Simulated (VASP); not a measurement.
OSZICAR of a VASP run on PbO2 (rutile):

File OSZICAR:
```
       N       E                     dE             d eps       ncg     rms          rms(c)
DAV:   1     0.735400262983E+03    0.73540E+03   -0.29279E+04  1488   0.235E+03
DAV:   2     0.607968064635E+02   -0.67460E+03   -0.65220E+03  1628   0.600E+02
DAV:   3    -0.379999313069E+02   -0.98797E+02   -0.96363E+02  1913   0.244E+02
DAV:   4    -0.422122445417E+02   -0.42123E+01   -0.41956E+01  1777   0.533E+01
DAV:   5    -0.423956066078E+02   -0.18336E+00   -0.18326E+00  2061   0.106E+01    0.138E+01
DAV:   6    -0.367336637815E+02    0.56619E+01   -0.24576E+01  2300   0.593E+01    0.432E+00
DAV:   7    -0.367101514999E+02    0.23512E-01   -0.17645E+00  1624   0.103E+01    0.265E+00
DAV:   8    -0.366524518078E+02    0.57700E-01   -0.52462E-01  2350   0.745E+00    0.120E+00
DAV:   9    -0.366222491451E+02    0.30203E-01   -0.12156E-01  2390   0.463E+00    0.133E-01
DAV:  10    -0.366231243591E+02   -0.87521E-03   -0.97988E-03  1723   0.621E-01    0.646E-02
DAV:  11    -0.366231253940E+02   -0.10349E-05   -0.24993E-04  2157   0.136E-01    0.308E-02
DAV:  12    -0.366231174597E+02    0.79343E-05   -0.13297E-05  2228   0.590E-02    0.178E-02
DAV:  13    -0.366231139486E+02    0.35111E-05   -0.22462E-05  2176   0.595E-02    0.104E-03
DAV:  14    -0.366231141316E+02   -0.18301E-06   -0.23198E-06  1396   0.154E-02
   1 F= -.34120240E+02 E0= -.34120212E+02  d E =-.341202E+02
```

Problem. Which electronic solver shows in the log?

Solution. It is blocked Davidson (ALGO = Normal, or the opening steps of other solvers). The INCAR had ALGO = Normal.

Problem. Can the final energy be trusted as converged?

Solution. The run converged. It stopped with EDIFF = 1E-6, NELM = 100, NSW = 40 and EDIFFG = -0.02 after 1 ionic step (LDA (Ceperley-Alder, Perdew-Zunger), plane waves, VASP's LDA PAW potentials (set 64)).

The compound is PbO2 in the rutile structure. This run, like the relaxation before it, is under an external pressure of 5 GPa (PSTRESS = 50). F and E0 on the last line are therefore enthalpies: they include the pressure-volume term, which the energies on the DAV lines leave out.
